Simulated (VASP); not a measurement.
OSZICAR of a VASP run on InN (relaxed from the zinc blende structure, space group F-43m):

OSZICAR:
```
       N       E                     dE             d eps       ncg     rms          rms(c)
DAV:   1     0.140926608682E+03    0.14093E+03   -0.10318E+04  2209   0.214E+03
DAV:   2    -0.151850470646E+01   -0.14245E+03   -0.13556E+03  2404   0.416E+02
DAV:   3    -0.133284937691E+02   -0.11810E+02   -0.11610E+02  2634   0.120E+02
DAV:   4    -0.136470939003E+02   -0.31860E+00   -0.31815E+00  2412   0.208E+01
DAV:   5    -0.136597627358E+02   -0.12669E-01   -0.12668E-01  2989   0.395E+00    0.103E+01
DAV:   6    -0.115367753709E+02    0.21230E+01   -0.70656E+00  3311   0.535E+01    0.573E+00
DAV:   7    -0.115275227515E+02    0.92526E-02   -0.54224E-01  2189   0.874E+00    0.225E+00
DAV:   8    -0.115062928487E+02    0.21230E-01   -0.71122E-02  2649   0.284E+00    0.630E-01
DAV:   9    -0.115017066177E+02    0.45862E-02   -0.69013E-03  3461   0.192E+00    0.174E-01
DAV:  10    -0.115018757037E+02   -0.16909E-03   -0.95267E-04  2329   0.332E-01    0.645E-02
DAV:  11    -0.115018832930E+02   -0.75893E-05   -0.29235E-05  3036   0.774E-02    0.184E-02
DAV:  12    -0.115018829174E+02    0.37559E-06   -0.16822E-05  2677   0.372E-02    0.876E-03
DAV:  13    -0.115018823637E+02    0.55372E-06   -0.11849E-06  1294   0.223E-02
   1 F= -.78673522E+01 E0= -.78673803E+01  d E =-.786735E+01
       N       E                     dE             d eps       ncg     rms          rms(c)
DAV:   1    -0.140890303834E+02   -0.25871E+01   -0.64376E+01  2624   0.204E+02    0.165E+01
DAV:   2    -0.112784148642E+02    0.28106E+01   -0.60237E+00  2609   0.863E+01    0.369E+00
DAV:   3    -0.109607643516E+02    0.31765E+00   -0.75028E-01  2654   0.310E+01    0.288E+00
DAV:   4    -0.109408872225E+02    0.19877E-01   -0.11358E-01  3317   0.798E+00    0.122E+00
DAV:   5    -0.109427289442E+02   -0.18417E-02   -0.19630E-02  3121   0.308E+00    0.288E-01
DAV:   6    -0.109423028846E+02    0.42606E-03   -0.14888E-03  3358   0.135E+00    0.210E-01
DAV:   7    -0.109422143629E+02    0.88522E-04   -0.59109E-04  3093   0.679E-01    0.128E-01
DAV:   8    -0.109422418816E+02   -0.27519E-04   -0.12333E-04  3237   0.246E-01    0.289E-02
DAV:   9    -0.109422412992E+02    0.58242E-06   -0.16649E-05  2866   0.764E-02    0.164E-02
DAV:  10    -0.109422404656E+02    0.83359E-06   -0.34220E-06  2595   0.398E-02
   2 F= -.77677663E+01 E0= -.77677962E+01  d E =0.995859E-01
       N       E                     dE             d eps       ncg     rms          rms(c)
DAV:   1    -0.125084706893E+02   -0.15662E+01   -0.30639E+01  2599   0.166E+02    0.784E+00
DAV:   2    -0.115562895865E+02    0.95218E+00   -0.19414E+00  2609   0.397E+01    0.271E+00
DAV:   3    -0.113796321625E+02    0.17666E+00   -0.44918E-01  2694   0.252E+01    0.799E-01
DAV:   4    -0.113765762230E+02    0.30559E-02   -0.52768E-02  2772   0.289E+00    0.104E+00
DAV:   5    -0.113779653408E+02   -0.13891E-02   -0.16560E-03  2523   0.469E-01    0.134E+00
DAV:   6    -0.113746050771E+02    0.33603E-02   -0.38465E-03  2901   0.125E+00    0.186E-01
DAV:   7    -0.113746309211E+02   -0.25844E-04   -0.32146E-04  2569   0.194E-01    0.140E-01
DAV:   8    -0.113746330201E+02   -0.20990E-05   -0.97818E-06  3070   0.322E-02    0.115E-01
DAV:   9    -0.113746349703E+02   -0.19502E-05   -0.70133E-06  3092   0.580E-02    0.138E-02
DAV:  10    -0.113746344035E+02    0.56684E-06   -0.13592E-06  1503   0.190E-02
   3 F= -.79140445E+01 E0= -.79140713E+01  d E =-.466923E-01
       N       E                     dE             d eps       ncg     rms          rms(c)
DAV:   1    -0.113707486994E+02    0.38863E-02   -0.56530E-03  2619   0.208E+00    0.122E-01
DAV:   2    -0.113705476285E+02    0.20107E-03   -0.40672E-04  2619   0.608E-01    0.351E-02
DAV:   3    -0.113705170524E+02    0.30576E-04   -0.76764E-05  2724   0.330E-01    0.159E-02
DAV:   4    -0.113705170289E+02    0.23479E-07   -0.86745E-06  3206   0.435E-02
   4 F= -.79140754E+01 E0= -.79141023E+01  d E =-.467232E-01
```

Task: Which electronic solver shows in the log?

Result: It is blocked Davidson (ALGO = Normal, or the opening steps of other solvers). The INCAR had ALGO = Normal.

Task: Can the final energy be trusted as converged?

Result: The run converged. It stopped with EDIFF = 1E-6, NELM = 100, NSW = 40 and EDIFFG = -0.02 after 4 ionic steps (PBEsol GGA, plane waves, VASP's PBE PAW potentials (set 64)). Energy and stress use the plane-wave basis of the starting cell.

The structure was generated: InN was put into the zinc blende type (F-43m), which need not be its known phase. This run relaxes it under an external pressure of 20 GPa. Symmetry was kept, so distortions that lower it aren't found.
